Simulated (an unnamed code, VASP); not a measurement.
**Cross-check of HfS2 (1T-HfS2 bilayer, AB) between VASP and the unnamed code**

Aim: how closely do two programs agree when they are given the same cell, functional and k mesh? Of the first pair: The structure shown is the start of the unnamed-code relaxation below; VASP solves that cell, so the two are compared at the walk's first step.

Main program and level: unnamed code; plane waves, with VASP 6.6.1 beside it; LDA.

**1. Set-up**

The cell holds 6 atoms: 4 S and 2 Hf. Cell: a = 3.640 Å, b = 3.640 Å, c = 49.824 Å, α = 90.0°, β = 90.0°, γ = 120.0°. Vacuum lies along c.

**2. The unnamed code: relaxation, LDA**

The unnamed code runs on its PAW soft_1 files.

The two programs are compared at the cell with which this relaxation starts, whose forces are those of its first step.

input.yaml

```yaml
crystal:
  lattice:
    - [3.64, 0.0, 0.0]
    - [-1.82, 3.1523324698, 0.0]
    - [0.0, 0.0, 49.824318383]
  atoms:
    - { symbol: S, position: [0.6666666667, 0.3333333333, 0.4054245127] }
    - { symbol: Hf, position: [0.0, 0.0, 0.437659366] }
    - { symbol: S, position: [0.3333333333, 0.6666666667, 0.4698942194] }
    - { symbol: S, position: [0.0, 0.0, 0.5301057806] }
    - { symbol: Hf, position: [0.3333333333, 0.6666666667, 0.562340634] }
    - { symbol: S, position: [0.6666666667, 0.3333333333, 0.5945754873] }
  periodic: [true, true, false]
kpoints:
  mp_grid: { grid: [12, 12, 1] }
hamiltonian:
  xc: lda
  pseudopotentials: { kind: paw, paw: { folder: soft_1 }, xc_functional: pbe }
scf:
  occupations: { method: fermi_dirac, width: 0.05 }
  convergence: { dr2_threshold: 1.0e-09 }
relax:
  f_tol: 0.004
  max_steps: 90
  cell: {}
output:
  write_potential: true
  write_density: true
  volumetric_format: npy
```

The run is started by

```console
$ dft run input.yaml --threads 4 --pin off --max-ram 6144MiB --backend cpu --events-out ev --progress --plain --runs-dir out
```

Numbers of over 12 decimals in the logs are rounded to 6 here.

Log:

```text
Warning: relax.cell: scf.convergence.dr2_threshold = 1e-9 eV is looser than the 1.59022901987e-10 eV advised for a relaxation that steers and ends on the stress (1e-10 eV for each atom of the cell: 6, times the square of relax.cell.stress_2d_tol = 0.05 N/m over 19.4 Å (the atoms' height at the walk's start and 5 Å past either face), 2.574e-2 GPa, over a crystal's default 0.05). What an SCF threshold leaves in a stress goes as its square root, and in the free energy as the threshold itself, and one threshold admits the most on a small cell: [figures from the program's tests cut] Set scf.convergence.dr2_threshold to 1.59022901987e-10 eV or tighter. [rest of the remark cut]
Engine: dft, aarch64-unknown-linux-gnu
Pseudopotentials: kind: paw
Pseudopotential: S, paw, valence charge 6, recommended cutoff 420 eV (normal), soft_1/S.paw
Pseudopotential: Hf, paw, valence charge 26, recommended cutoff 420 eV (normal), soft_1/Hf.paw
Functional definition: SPW92
  exchange = slater_x
  correlation = pw_c
Crystal: 6 atoms, lattice volume = 571.709 Å³
Basis set: ecut = 420 eV, 11003 PW (Γ)
Bands: 46, of which v1, the nominal top of the filled ones, is band 38 counted from 1 (37 counted from 0)
Symmetry: 12 space group operations
Space group: P-3m1 (ITA 164), of the structure as read, at distance tolerance 8.3e-5 Å
k-points: 19 of 144
Non-local potential: S, projectors of the file, l = 0: 2, l = 1: 2, l = 2: 1
Non-local potential: Hf, projectors of the file, l = 0: 3, l = 1: 2, l = 2: 2, l = 3: 3
PAW form: soft (Blöchl's): semilocal exchange-correlation on the pseudo side does not see the compensation charge
PAW frozen core: S, regenerated for the run's functional, and the local potential with it (the file was generated under x = pbe(κ = 0.804, μ = 0.219515), c = pbe(β = 0.066725))
PAW frozen core: Hf, regenerated for the run's functional, and the local potential with it (the file was generated under x = pbe(κ = 0.804, μ = 0.219515), c = pbe(β = 0.066725))
PAW one-centre angular grid: S, 110 points (default); XC on 64 Gauss nodes
PAW one-centre angular grid: Hf, 590 points (default); XC on 64 Gauss nodes
Initial density: superposition of atomic densities (neutral atoms: chi_scale 0, normalization atom)
Initial wavefunctions: pseudopotential atomic-orbital guess
Functional: x = slater, c = lda
SCF iter   1: F=—  HF=-34443.325653 eV  |F-HF|=—  |Δ(HF+E_count)|=         —  Δρ=2.45e-2  dr2=6.32e0  ethr=3.10e-3  ⟨swp⟩=12.8  Hψ=5479  notcnv=0  defer=6
preconditioner: auto → Resta (q_TF=auto, 1.949 Å⁻¹)  ε∞=2.1  [insulator: Δε(μ)=1.572 eV  Ē_g=11.306 eV  σ=0.050 eV  W_gap=1.00  n_scr=30 (ndim 8)  ℏωp=12.0 eV  f_vac=0.738  D(μ)=0.00/eV (n_scr^D=0)  ε∞_Penn≈2.1  vacuum switching on, ρ_ref=9.3e-3 e/Å³]
SCF iter   2: F=—  HF=-34441.806831 eV  |F-HF|=—  |Δ(HF+E_count)|=    1.52e0  Δρ=1.11e-2  dr2=1.48e0  ethr=3.10e-3  ⟨swp⟩=4.8  Hψ=2327  notcnv=0  defer=44
SCF iter   3: F=—  HF=-34441.533237 eV  |F-HF|=—  |Δ(HF+E_count)|=   2.74e-1  Δρ=5.81e-3  dr2=2.21e-1  ethr=1.94e-3  ⟨swp⟩=4.4  Hψ=1870  notcnv=0  defer=44
SCF iter   4: F=—  HF=-34441.493297 eV  |F-HF|=—  |Δ(HF+E_count)|=   3.99e-2  Δρ=2.32e-3  dr2=2.45e-2  ethr=2.90e-4  ⟨swp⟩=3.4  Hψ=1712  notcnv=0  defer=44
SCF iter   5: F=—  HF=-34441.493028 eV  |F-HF|=—  |Δ(HF+E_count)|=   2.69e-4  Δρ=8.81e-4  dr2=3.10e-2  ethr=3.22e-5  ⟨swp⟩=3.0  Hψ=1859  notcnv=0  defer=44
SCF iter   6: F=—  HF=-34441.490059 eV  |F-HF|=—  |Δ(HF+E_count)|=   2.97e-3  Δρ=2.35e-4  dr2=3.88e-4  ethr=3.22e-5  ⟨swp⟩=2.1  Hψ=1139  notcnv=0  defer=44
SCF iter   7: F=—  HF=-34441.490153 eV  |F-HF|=—  |Δ(HF+E_count)|=   9.40e-5  Δρ=1.60e-4  dr2=9.15e-5  ethr=5.10e-7  ⟨swp⟩=3.2  Hψ=2060  notcnv=0  defer=44
SCF iter   8: F=—  HF=-34441.490026 eV  |F-HF|=—  |Δ(HF+E_count)|=   1.28e-4  Δρ=3.59e-5  dr2=5.52e-6  ethr=1.20e-7  ⟨swp⟩=3.0  Hψ=1940  notcnv=0  defer=44
SCF iter   9: F=—  HF=-34441.490070 eV  |F-HF|=—  |Δ(HF+E_count)|=   4.47e-5  Δρ=1.32e-5  dr2=7.51e-7  ethr=7.26e-9  ⟨swp⟩=3.2  Hψ=1991  notcnv=0  defer=44
SCF iter  10: F=—  HF=-34441.490070 eV  |F-HF|=—  |Δ(HF+E_count)|=   1.40e-7  Δρ=3.47e-6  dr2=9.30e-8  ethr=9.88e-10  ⟨swp⟩=2.7  Hψ=1885  notcnv=0  defer=44
SCF iter  11: F=—  HF=-34441.490070 eV  |F-HF|=—  |Δ(HF+E_count)|=   5.68e-9  Δρ=3.45e-7  dr2=1.37e-9  ethr=1.22e-10  ⟨swp⟩=2.9  Hψ=1848  notcnv=0  defer=44
[...]
preconditioner: auto → Resta (q_TF=auto, 1.963 Å⁻¹)  ε∞=2.1  [insulator: Δε(μ)=0.800 eV  Ē_g=11.669 eV  σ=0.050 eV  W_gap=1.00  n_scr=30 (ndim 8)  ℏωp=12.3 eV  f_vac=0.755  D(μ)=0.00/eV (n_scr^D=0)  ε∞_Penn≈2.1  vacuum switching on, ρ_ref=9.9e-3 e/Å³]
SCF iter   2: F=—  HF=-34442.455312 eV  |F-HF|=—  |Δ(HF+E_count)|=   6.22e-5  Δρ=1.53e-5  dr2=4.30e-7  ethr=7.82e-10  ⟨swp⟩=4.8  Hψ=3020  notcnv=0
SCF iter   3: F=—  HF=-34442.455312 eV  |F-HF|=—  |Δ(HF+E_count)|=   2.64e-8  Δρ=7.61e-6  dr2=5.25e-8  ethr=5.65e-10  ⟨swp⟩=2.2  Hψ=1590  notcnv=0
SCF iter   4: F=—  HF=-34442.455312 eV  |F-HF|=—  |Δ(HF+E_count)|=   3.64e-8  Δρ=3.25e-6  dr2=9.96e-8  ethr=6.90e-11  ⟨swp⟩=3.4  Hψ=2030  notcnv=0
SCF iter   5: F=—  HF=-34442.455312 eV  |F-HF|=—  |Δ(HF+E_count)|=   5.57e-9  Δρ=1.13e-6  dr2=5.26e-9  ethr=6.90e-11  ⟨swp⟩=2.9  Hψ=1192  notcnv=0
SCF iter   6: F=-34442.455312 eV  HF=-34442.455312 eV  |F-HF|=1.31e-10  |Δ(HF+E_count)|=  1.75e-10  Δρ=4.83e-7  dr2=4.44e-10  ethr=1.32e-12  ⟨swp⟩=16.3  Hψ=9231  notcnv=0
SCF 5 converged in 6 iterations: F = -34442.455312 eV  dr2 = 4.44e-10
relax step   5: F+E_penalty+E_count = -34442.45531238 eV  Δ(F+E_penalty+E_count) = +1.359e-3 eV  max|allowed force component| = 1.888e-3 eV/Å  Δτ_max = 0.0000 Å  P = -0.011 N/m  Ω = 548.130 Å³  fix = [c, alpha, beta]  reactions: c -0.000 N/m  stress off target by 1.11e-2 N/m on what of the cell is left free  SCF on the basis re-selected at this cell (its energy is not comparable with the rows above)  (6 SCF iters)
basis re-selected at this cell: Δ(F+E_penalty+E_count) = +1.359e-3 eV, ΔP = +0.004 N/m vs the last step (what re-selecting the basis moved, of the pressure what is left beyond the Pulay correction that the steps carried, after the strain that the cell walked since its last selection, with what the two solves' SCF thresholds leave and, on support functions, any second-order correction that the steps lacked; it is no measure of the basis error at this ecutwfc). The dense FFT grid was sized anew with the basis: this SCF ran on 24×24×360 points, the steps before it on 25×25×360, so part of this shift can come from that change (see relax.cell in the input reference). [rest of the remark cut]
WARN: The output density's exchange-correlation potential varies sharply where the density is thin. Do not read a vacuum level from v_tot or v_xc, or from such a field of the output density. On a cell that repeats whose density bears no net charge and no dipole along the vacuum's axis use v_es (v_loc + v_h of the components); under efield.dipole_correction with no amplitude use v_es + v_field, which holds any externa [...]
SCF converged after 6 iterations
Free energy (F): -34442.455312 eV
Harris-Foulkes:  -34442.455312 eV  (|F-HF|=1.31e-10)
Internal energy: -34442.455296 eV  (E = F + TS)
E sigma→0 (E₀):  -34442.455304 eV
Entropy (-TS):   -0.000016 eV (-0.003 meV/atom)
Fermi energy:    -5.972444 eV
--- Per-component energies (eV) ---
  E_band       = -1585.738796
  E_kinetic    = 1240.195005
  E_local      = -441568.248903  (includes V_loc(G=0)·N_el)
  E_nonlocal   = 292.566730
  E_hartree    = 219734.788037
  E_xc         = -881.866175
  E_vxc        = -842.082120  (∫ρ·V_xc dr)
  E_paw        = -17218.455715  (= ΣΔE_a)
  E_vpaw       = -177.739910  (= ΣTr[D̂ρ^β])
  E_aug_tail   = 0.000196  (compensation charges beyond the density's cutoff)
  E_ewald      = 203953.038561
  E_core_change = 5.526967  (= ΣΔE_core)
  E_smearing   = -0.000016  (= −TS)
  E_closure    = 0.000000  (closes the sum)
  Σ components = -34442.455312   (vs F -34442.455312, Δ=0.00e0)
--- Forces (eV/Å), atoms counted from 1 ---
  atom   1  S      0.00000000    -0.00000000     0.00153555
  atom   2  Hf    -0.00000000     0.00000000     0.00061566
  atom   3  S     -0.00000000     0.00000000    -0.00188774
  atom   4  S      0.00000000    -0.00000000     0.00188774
  atom   5  Hf     0.00000000    -0.00000000    -0.00061566
  atom   6  S     -0.00000000     0.00000000    -0.00153555
  max |Σ_I F_I| component: 1.84e-17 eV/Å
--- 2D stress c σ (N/m, compression-positive) ---
       -0.011083      -0.000000       0.000000
       -0.000000      -0.011083       0.000000
        0.000000       0.000000      -0.000000
  P = ½ c Tr σ = -0.0111 N/m
--- Band table (eV; the first three rows and the last of 19) ---
  k-point 0: bands = [... 34 lower, -6.4324, -6.4324, -6.3536, -6.3536, -4.5327, -4.5327, -4.5150, -4.5150, ... 4 higher]
  k-point 1: bands = [... 34 lower, -6.9205, -6.7539, -6.6718, -6.5852, -4.5118, -4.4605, -4.2548, -4.2151, ... 4 higher]
  k-point 2: bands = [... 34 lower, -7.2056, -7.0982, -7.0032, -6.6826, -4.7288, -4.5957, -3.6982, -3.6418, ... 4 higher]
  k-point 18: bands = [... 34 lower, -8.4434, -8.4171, -8.0694, -8.0694, -3.7294, -3.7294, -2.9830, -2.8595, ... 4 higher]
  the weakly bound empty levels are not read free of the cell's end (no_gap_told)
--- Relaxed structure (4 steps of the walk, 4 accepted, 1 SCFs on fresh bases) ---
  F+E_penalty+E_count = -34442.45531238 eV   max|allowed force component| = 1.888e-3 eV/Å   (the final SCF, on the basis selected at the relaxed cell)
  cell:  # Å, volume = 548.1304 Å³
    - [3.564150, 0, 0]
    - [-1.782075, 3.086644, 0]
    - [0, 0, 49.824318383]
  atoms:
    - { symbol: S, position: [0.666667, 0.333333, 0.412230] }
    - { symbol: Hf, position: [-3.4718166644193926e-18, 0, 0.441086] }
    - { symbol: S, position: [0.333333, 0.666667, 0.470008] }
    - { symbol: S, position: [1.157682152673011e-19, 0, 0.529992] }
    - { symbol: Hf, position: [0.333333, 0.666667, 0.558914] }
    - { symbol: S, position: [0.666667, 0.333333, 0.587770] }
```

Wall time 41 s (4 threads of Arm Neoverse V2, shared host); peak memory 1.1 GiB.

**3. VASP: single point, LDA, start cell, pair 1**

The same cell, functional (in two slightly different forms), mesh and smearing now go to VASP, with its own data sets.

Lines of VASP's logs that name or quote its potential files are left out.

INCAR

```
SYSTEM = HfS2
PREC = Accurate
ENCUT = 400
EDIFF = 1E-06
NELM = 120
ISMEAR = -1
SIGMA = 0.05
LREAL = .FALSE.
ALGO = Normal
GGA = CA
NBANDS = 28
LASPH = .TRUE.
LORBIT = 11
LWAVE = .FALSE.
LCHARG = .FALSE.
ISIF = 2
LDIPOL = .TRUE.
IDIPOL = 3
DIPOL = 0.5 0.5 0.5
LVHAR = .TRUE.
GGA_COMPAT = .FALSE.
EFERMI = MIDGAP
NELMDL = -8
KPAR = 2
```

POSCAR

```
HfS2
1.0
    3.6400000000      0.0000000000      0.0000000000
   -1.8200000000      3.1523320000      0.0000000000
    0.0000000000      0.0000000000     49.8243180000
S Hf
4 2
Direct
    0.6666666138      0.3333332276      0.4054245158
    0.3333333862      0.6666667724      0.4698942191
    0.0000000000      0.0000000000      0.5301057809
    0.6666666138      0.3333332276      0.5945754842
    0.0000000000      0.0000000000      0.4376593775
    0.3333333862      0.6666667724      0.5623406426
```

KPOINTS

```
Automatic mesh
0
Gamma
12 12 1
0 0 0
```

The projector-augmented-wave data sets are S and Hf_pv (LDA family, release 64).

The run is started by

```console
$ mpirun -np 2 vasp_std
```

Log:

```text
[banner, memory and clock lines left out]
running    2 mpi-ranks, on    1 nodes
 distrk:  each k-point on    1 cores,    2 groups
 distr:  one band on    1 cores,    1 groups

 POSCAR found type information on POSCAR S Hf
 POSCAR found :  2 types and       6 ions
 LDA part: xc-table for (Slater(with rela. corr.)+CA(PZ))
 , standard interpolation
 POSCAR, INCAR and KPOINTS ok, starting setup
 FFT: planning ... GRIDC
 FFT: planning ... GRID_SOFT
 FFT: planning ... GRID
 WAVECAR not read
 entering main loop
       N       E                     dE             d eps       ncg     rms          rms(c)
DAV:   1     0.262100456876E+03    0.26210E+03   -0.16364E+04  1368   0.935E+02
DAV:   2    -0.119774470383E+02   -0.27408E+03   -0.26873E+03  1544   0.204E+02
DAV:   3    -0.514562011287E+02   -0.39479E+02   -0.39295E+02  1228   0.767E+01
DAV:   4    -0.526492417057E+02   -0.11930E+01   -0.11882E+01  1400   0.160E+01
DAV:   5    -0.526813864828E+02   -0.32145E-01   -0.32112E-01  1496   0.254E+00
DAV:   6    -0.526825162504E+02   -0.11298E-02   -0.11295E-02  1436   0.452E-01
DAV:   7    -0.526825784784E+02   -0.62228E-04   -0.62225E-04  1544   0.909E-02
DAV:   8    -0.526825803512E+02   -0.18728E-05   -0.18727E-05  1336   0.150E-02    0.592E+01
DAV:   9    -0.488590542106E+02    0.38235E+01   -0.14585E+01  1152   0.135E+01    0.454E+01
DAV:  10    -0.488089495082E+02    0.50105E-01   -0.50319E+00  1220   0.111E+01    0.128E+01
DAV:  11    -0.486012655312E+02    0.20768E+00   -0.89128E-01  1164   0.470E+00    0.340E+00
DAV:  12    -0.485804502622E+02    0.20815E-01   -0.15872E-01  1272   0.188E+00    0.820E-01
DAV:  13    -0.485801091772E+02    0.34108E-03   -0.24223E-02  1292   0.763E-01    0.726E-01
DAV:  14    -0.485799482601E+02    0.16092E-03   -0.23147E-03  1312   0.225E-01    0.446E-01
[...]
DAV:  21    -0.485804433441E+02   -0.71178E-04   -0.40707E-06  1004   0.528E-03    0.194E-03
DAV:  22    -0.485804632701E+02   -0.19926E-04   -0.69908E-07   788   0.248E-03    0.355E-03
DAV:  23    -0.485804800539E+02   -0.16784E-04   -0.25689E-07   672   0.164E-03    0.714E-04
DAV:  24    -0.485804880646E+02   -0.80108E-05   -0.23938E-07   704   0.121E-03    0.809E-04
DAV:  25    -0.485804934597E+02   -0.53950E-05   -0.11468E-07   648   0.850E-04    0.119E-03
DAV:  26    -0.485804957383E+02   -0.22786E-05   -0.59200E-08   600   0.568E-04    0.472E-04
DAV:  27    -0.485804970117E+02   -0.12734E-05   -0.32725E-08   596   0.472E-04    0.268E-04
DAV:  28    -0.485804972513E+02   -0.23962E-06   -0.89021E-09   564   0.257E-04
   1 F= -.48580497E+02 E0= -.48580424E+02  d E =-.146069E-03
```

(Continued in part 2 of 2.)

[Lines on the potential files, build, host, timing and source positions are cut from VASP's logs without a mark.]

[Logs are printed without paths, hosts, clocks, repeated set-up lines and the standing remarks that a program may print on its own settings, such as how far it seeks lower states.]

[Hosts, paths, dates, database ids (printed as entryN), source tags and the programs' standing remarks are cut or masked in the printed files.]

[VASP runs that did not converge can be left out without a line of their own.]
